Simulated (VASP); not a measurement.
A VASP 6.6.1 single-point calculation on Cu₂S

INCAR

```
LWAVE = .FALSE.
ISMEAR = -1
SIGMA = 0.1
GGA = CA
LMAXMIX = 4
LREAL = .FALSE.
NBANDS = 21
NSW = 0
PREC = Accurate
LASPH = .TRUE.
LDAUTYPE = 2
LDAU = .TRUE.
LDAUU = 0 2.0
ISIF = 2
EDIFF = 1E-7
IBRION = -1
ENCUT = 520
LDAUJ = 0 0
NELM = 50
LCHARG = .FALSE.
LDAUL = -1 2
```

KPOINTS

```
KPOINTS created by Atomic Simulation Environment
0
Gamma
8 8 8
0 0 0
```

POSCAR

```
S  Cu
 1.0000000000000000
     0.0000000000000000    2.7645764564161022    2.7645764564161022
     2.7645764564161022    0.0000000000000000    2.7645764564161022
     2.7645764564161022    2.7645764564161022    0.0000000000000000
 S   Cu
   1   2
Cartesian
 -0.0000000000000000  0.0000000000000000  0.0000000000000000
  1.3822882282080509  1.3822882282080509  1.3822882282080509
  4.1468646846241528  4.1468646846241528  4.1468646846241528
```

The recommended LDA PAW datasets give the neutral cell 28 valence electrons.

Command

```
mpirun -np 1 vasp_std
```

**Question.** How does this run end, and what does it give?

**Answer.** It converged. Results: gap between bands v and c on the k mesh 0.00 eV; least direct gap on the k mesh 0.00 eV; pressure -7.2 GPa. Band v is the last that the valence electrons fill when counted band by band, and c is the next.

OSZICAR

```
N       E                     dE             d eps       ncg     rms          rms(c)
DAV:   1     0.188497648368E+03    0.18850E+03   -0.12930E+04  1250   0.200E+03
DAV:   2     0.195107431703E+01   -0.18655E+03   -0.17830E+03  1218   0.333E+02
DAV:   3    -0.134640580919E+02   -0.15415E+02   -0.14847E+02  1488   0.116E+02
DAV:   4    -0.140194655597E+02   -0.55541E+00   -0.55344E+00  1609   0.206E+01
DAV:   5    -0.140348150630E+02   -0.15350E-01   -0.15347E-01  1631   0.306E+00    0.110E+01
DAV:   6    -0.135749415422E+02    0.45987E+00   -0.84871E+00  1466   0.753E+01    0.647E+00
DAV:   7    -0.131653977770E+02    0.40954E+00   -0.22407E+00  1508   0.402E+01    0.339E+00
DAV:   8    -0.131546080278E+02    0.10790E-01   -0.64023E-02  1934   0.321E+00    0.895E-01
DAV:   9    -0.131483850478E+02    0.62230E-02   -0.16063E-02  1509   0.352E+00    0.717E-02
DAV:  10    -0.131484151050E+02   -0.30057E-04   -0.12569E-03  1528   0.263E-01    0.895E-02
DAV:  11    -0.131484237840E+02   -0.86790E-05   -0.89127E-05  1886   0.205E-01    0.565E-02
DAV:  12    -0.131484160311E+02    0.77529E-05   -0.19488E-05  1970   0.122E-01    0.347E-03
DAV:  13    -0.131484162023E+02   -0.17117E-06   -0.18532E-06  1896   0.124E-02    0.198E-03
DAV:  14    -0.131484162116E+02   -0.92691E-08   -0.73002E-08   964   0.398E-03
   1 F= -.13148416E+02 E0= -.13146658E+02  d E =-.351730E-02
```

Standard output (part)

```
POSCAR found type information on POSCAR S Cu
 POSCAR found :  2 types and       3 ions
 LDA part: xc-table for (Slater(with rela. corr.)+CA(PZ))
 , standard interpolation
 POSCAR, INCAR and KPOINTS ok, starting setup
 WAVECAR not read
 entering main loop
```

On sound settings LDA gives a gap of 0.00 eV on its mesh and a pressure of -7.1 GPa for the intended cell.

Run time: the VASP run behind this (3 atoms in its input) took 25 s of wall time on one MPI rank of Intel Xeon Platinum 8488C. The host was shared with other jobs.
